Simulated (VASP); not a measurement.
Computed with PBEsol GGA, VASP's PBE PAW potentials (set 64) (plane waves; VASP).

VASP ran on this input.

**INCAR**
```
! general
SYSTEM  = CuAu
PREC    = Accurate
ENCUT   = 400
LREAL   = F
LASPH   = T
ICHARG  = 11

! electronic loop
EDIFF   = 1E-7
NELM    = 100
ALGO    = Normal
LMAXMIX = 6

! smearing
ISMEAR  = 0
SIGMA   = 0.05

! functional
GGA     = PS

! output
LWAVE   = F
LCHARG  = F
LORBIT  = 11
```

### KPOINTS
```
k-points along high-symmetry lines
10
Line-mode
Reciprocal
  0.000000   0.000000   0.000000 ! GAMMA
  0.000000   0.500000   0.000000 ! X

  0.000000   0.500000   0.000000 ! X
  0.500000   0.500000   0.000000 ! M

  0.500000   0.500000   0.000000 ! M
  0.000000   0.000000   0.000000 ! GAMMA

  0.000000   0.000000   0.000000 ! GAMMA
  0.000000   0.000000   0.500000 ! Z

  0.000000   0.000000   0.500000 ! Z
  0.000000   0.500000   0.500000 ! R

  0.000000   0.500000   0.500000 ! R
  0.500000   0.500000   0.500000 ! A

  0.500000   0.500000   0.500000 ! A
  0.000000   0.000000   0.500000 ! Z

  0.000000   0.500000   0.000000 ! X
  0.000000   0.500000   0.500000 ! R

  0.500000   0.500000   0.000000 ! M
  0.500000   0.500000   0.500000 ! A
```

File POSCAR:
```
CuAu
1.0
  2.8262786633   0.0000000000   0.0000000000
  0.0000000000   2.8262786633   0.0000000000
  0.0000000000   0.0000000000   3.5522879966
Cu Au
1 1
Cartesian
  0.0000000000   0.0000000000   3.5522879966
  1.4131393317   1.4131393317   1.7761439983
```

POTCAR, in this order: Cu Au (PBE.64 set). Program: vasp_std. Read from the step before: CHGCAR.

Output

File OUTCAR:
```
 ion  position               nearest neighbor table
   1  0.000  0.000  0.000-   2 2.67   2 2.67   2 2.67   2 2.67   2 2.67   2 2.67   2 2.67   2 2.67
  LATTYP: Found a simple tetragonal cell.
 ALAT       =     2.8262786633
 C/A-ratio  =     1.2568781850
 Subroutine PRICEL returns:
 Original cell was already a primitive cell.
 Subroutine GETGRP returns: Found 16 space group operations
The static configuration has the point symmetry D_4h.
The dynamic configuration has the point symmetry D_4h.
 Subroutine INISYM returns: Found 16 space group operations
   k-points           NKPTS =     90   k-points in BZ     NKDIM =     90   number of bands    NBANDS=     15
   number of dos      NEDOS =    301   number of ions     NIONS =      2
   total plane-waves  NPLWV =   7776
   dimension x,y,z NGX =    18 NGY =   18 NGZ =   24
   dimension x,y,z NGXF=    36 NGYF=   36 NGZF=   48
   ions per type =               1   1
   PREC   = accura    normal or accurate (medium, high low for compatibility)
   ISTART =      0    job   : 0-new  1-cont  2-samecut
   ICHARG =     11    charge: 1-file 2-atom 10-const
   ISPIN  =      1    spin polarized calculation?
   LNONCOLLINEAR =      F non collinear calculations
   LSORBIT =      F    spin-orbit coupling
   INIWAV =      1    electr: 0-lowe 1-rand  2-diag
   ENCUT  =  400.0 eV  29.40 Ry    5.42 a.u.   4.61  4.61  5.79*2*pi/ulx,y,z
   NELM   =    100;   NELMIN=  2; NELMDL= -5     # of ELM steps
   EDIFF  = 0.1E-06   stopping-criterion for ELM
   LREAL  =      F    real-space projection
   NLSPLINE    = F    spline interpolate recip. space projectors
   LMAXMIX     =    6 max onsite mixed and CHGCAR
   VOSKOWN=      0    Vosko Wilk Nusair interpolation
   EDIFFG = 0.1E-05   stopping-criterion for IOM
   NSW    =      0    number of steps for IOM
   NBLOCK =      1;   KBLOCK =      1    inner block; outer block
   IBRION =     -1    ionic relax: 0-MD 1-quasi-New 2-CG
   NFREE  =      0    steps in history (QN), initial steepest desc. (CG)
   ISIF   =      2    stress and relaxation
   ISYM   =      2    0-nonsym 1-usesym 2-fastsym
   TEIN   =    0.0    initial temperature
   TEBEG  =    0.0;   TEEND  =   0.0 temperature during run
   SMASS  =  -3.00    Nose mass-parameter (am)
   PSTRESS=    0.0 pullay stress
   NELECT =      22.0000    total number of electrons
   EFERMI =   0.00;   METHOD = LEGACY
   ISMEAR =     0;   SIGMA  =   0.05  broadening in eV -4-tet -1-fermi 0-gaus
   IALGO  =     38    algorithm
   LDIAG  =      T    sub-space diagonalisation (order eigenvalues)
   IMIX   =      4    mixing-type and parameters
     AMIX     =   0.40;   BMIX     =  1.00
     AMIX_MAG =   1.60;   BMIX_MAG =  1.00
     AMIN     =   0.10
   GGA     = PS    functional components
   VOSKOWN =     0    Vosko Wilk Nusair interpolation
   LHFCALC =     F    Hartree Fock is set to
   LHFONE  =     F    Hartree Fock one center treatment
   AEXX    =    0.0000 exact exchange contribution
   IVDW    =     0    specifies the selected vdW correction
   LEPSILON=     F    determine dielectric tensor
   LRPA    =     F    only Hartree local field effects (RPA)
  energy-cutoff  :      400.00
  volume of cell :       28.38
      direct lattice vectors                 reciprocal lattice vectors
     2.826278663  0.000000000  0.000000000     0.353822152  0.000000000  0.000000000
     0.000000000  2.826278663  0.000000000     0.000000000  0.353822152  0.000000000
     0.000000000  0.000000000  3.552287997     0.000000000  0.000000000  0.281508707
 k-point     1 :   0.0000 0.0000 0.0000  plane waves:     535
 k-point     2 :   0.0000 0.0556 0.0000  plane waves:     535
 k-point     3 :   0.0000 0.1111 0.0000  plane waves:     529
 k-point     4 :   0.0000 0.1667 0.0000  plane waves:     523
 k-point     5 :   0.0000 0.2222 0.0000  plane waves:     515
 k-point     6 :   0.0000 0.2778 0.0000  plane waves:     515
 k-point     7 :   0.0000 0.3333 0.0000  plane waves:     513
 k-point     8 :   0.0000 0.3889 0.0000  plane waves:     515
 k-point     9 :   0.0000 0.4444 0.0000  plane waves:     508
 k-point    10 :   0.0000 0.5000 0.0000  plane waves:     502
...
```

**OSZICAR**
```
       N       E                     dE             d eps       ncg     rms          rms(c)
DAV:   1     0.113948917195E+03    0.11395E+03   -0.99547E+03  2850   0.175E+03
DAV:   2    -0.392245588841E+01   -0.11787E+03   -0.11116E+03  2805   0.300E+02
DAV:   3    -0.736625674504E+01   -0.34438E+01   -0.33893E+01  3394   0.612E+01
DAV:   4    -0.740470725280E+01   -0.38451E-01   -0.38439E-01  3186   0.551E+00
DAV:   5    -0.740607262707E+01   -0.13654E-02   -0.13654E-02  4036   0.112E+00
DAV:   6    -0.740610274665E+01   -0.30120E-04   -0.30119E-04  3487   0.102E-01
DAV:   7    -0.740610301586E+01   -0.26922E-06   -0.26864E-06  3696   0.103E-02
DAV:   8    -0.740610302048E+01   -0.46152E-08   -0.41598E-08  2542   0.112E-03
   1 F= -.74061030E+01 E0= -.74052116E+01  d E =-.178290E-02
```

File OUTCAR:
```
 val. band max:        8.5203999327   @ k =   0.0000   0.5000   0.2222

 cond. band min:       8.5559575334   @ k =   0.0000   0.5000   0.1667



 k-point     1 :       0.0000    0.0000    0.0000
  band No.  band energies     occupation
      1      -1.1300      2.00000
      2       2.1947      2.00000
      3       2.3287      2.00000
      4       4.7158      2.00000
      5       4.7158      2.00000
      6       5.7174      2.00000
      7       6.1196      2.00000
      8       6.8115      2.00000
      9       7.2191      2.00000
     10       7.4454      2.00000
     11       7.4454      2.00000
     12      11.5736      0.00000
     13      17.9555      0.00000
     14      18.4697      0.00000
     15      18.4697      0.00000

 k-point     2 :       0.0000    0.0556    0.0000
  band No.  band energies     occupation
      1      -1.0584      2.00000
      2       2.2323      2.00000
      3       2.3668      2.00000
      4       4.6778      2.00000
      5       4.7334      2.00000
      6       5.6890      2.00000
      7       6.1306      2.00000
      8       6.8051      2.00000
      9       7.1832      2.00000
     10       7.3360      2.00000
     11       7.4287      2.00000
     12      11.7779      0.00000
     13      17.5495      0.00000
     14      18.3997      0.00000
     15      18.5971      0.00000

 k-point     3 :       0.0000    0.1111    0.0000
  band No.  band energies     occupation
      1      -0.8473      2.00000
      2       2.3248      2.00000
      3       2.4967      2.00000
      4       4.5663      2.00000
      5       4.7854      2.00000
      6       5.6058      2.00000
      7       6.1582      2.00000
      8       6.7907      2.00000
      9       7.0710      2.00000
     10       7.0860      2.00000
     11       7.3791      2.00000
     12      12.3268      0.00000
     13      16.4617      0.00000
     14      18.3575      0.00000
     15      18.9687      0.00000

...
```

The density is held fixed in this step, so its total energy and stress have no physical meaning. Unless said otherwise, spin-orbit coupling is left out, though it shifts the bands of the heavy elements here.

The compound is CuAu in the L1_0 structure. It was relaxed first. It is a metal: the valence and conduction band edges in the log are only levels near the Fermi level at the sampled points of the path, and the space between them is no band gap. The occupations also rest on the path's k-points alone.
